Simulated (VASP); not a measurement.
Calculation: PBE GGA, VASP's PBE PAW potentials (set 64) (plane waves; VASP).

The input files of a VASP run:

File POSCAR:
```
Au16F
1
    5.8764807546     0.0000000000     0.0000000000
    2.9382408865     5.0891818367     0.0000000000
    0.0000000000     0.0000000000    21.4555708732
Au F
16 1
Direct
  0.0000000000   0.0000000000   0.3322770000
  0.5000000000   0.0000000000   0.3322770000
  0.0000000000   0.5000000000   0.3322770000
  0.5000000000   0.5000000000   0.3322770000
  0.1666670000   0.1666670000   0.4440920000
  0.6666670000   0.1666670000   0.4440920000
  0.1666670000   0.6666670000   0.4440920000
  0.6666670000   0.6666670000   0.4440920000
 -0.1666670000   0.3333330000   0.5559080000
  0.3333330000   0.3333330000   0.5559080000
 -0.1666670000   0.8333330000   0.5559080000
  0.3333330000   0.8333330000   0.5559080000
  0.0000000000   0.0000000000   0.6677230000
  0.5000000000   0.0000000000   0.6677230000
  0.0000000000   0.5000000000   0.6677230000
  0.5000000000   0.5000000000   0.6677230000
  0.3333330000   0.3333330000   0.7226910000
```

**INCAR**
```
SYSTEM  =  Au16F
PREC  =  Normal; ENCUT  =  400; LREAL  =  .False.
LASPH  =  .True.
EDIFF  =  1E-5; NELM  =  100; NELMIN  =  4
ALGO  =  Normal; LMAXMIX  =  6
ISMEAR  =  1; SIGMA  =  0.1
GGA  =  PE
IBRION  =  2; NSW  =  50; ISIF  =  2
EDIFFG  =  -0.03
LWAVE  =  .True.; LCHARG  =  .False.
DIPOL  =  0.5 0.5 0.5
LDIPOL  =  .True.; IDIPOL  =  3
```

### KPOINTS
```
K-points
0
G
  5 5 1
0 0 0
```

POTCAR, in this order: Au F (PBE.64 set). Program: vasp_std.

Unless said otherwise, spin-orbit coupling is left out, though it shifts the bands of the heavy elements here.

Q: What does the run give for the energy per atom (σ→0), band gap (on the k-mesh)?

A: 
```json
{
 "energy per atom (σ→0)": "-295.9 kJ/mol of atoms",
 "band gap (on the k-mesh)": "none (metal, semimetal or under 0.01 eV)"
}
```

**OSZICAR**
```
...
DAV:   1    -0.521420984987E+02    0.10339E-02   -0.16310E+00  1100   0.350E+00    0.142E-01
DAV:   2    -0.521445122037E+02   -0.24137E-02   -0.24938E-02  1140   0.526E-01    0.878E-02
DAV:   3    -0.521444796107E+02    0.32593E-04   -0.63645E-04  1276   0.831E-02    0.556E-02
DAV:   4    -0.521444997941E+02   -0.20183E-04   -0.67717E-04  1197   0.123E-01    0.453E-02
DAV:   5    -0.521444566259E+02    0.43168E-04   -0.11134E-03  1154   0.162E-01    0.286E-02
DAV:   6    -0.521444431965E+02    0.13429E-04   -0.15662E-04   901   0.589E-02    0.803E-03
DAV:   7    -0.521444428429E+02    0.35366E-06   -0.10026E-05   692   0.114E-02
  11 F= -.52144443E+02 E0= -.52143914E+02  d E =-.131033E-02
```

The cell is a thin slab with vacuum, built from Au (fcc): (111) face, F adsorbed.
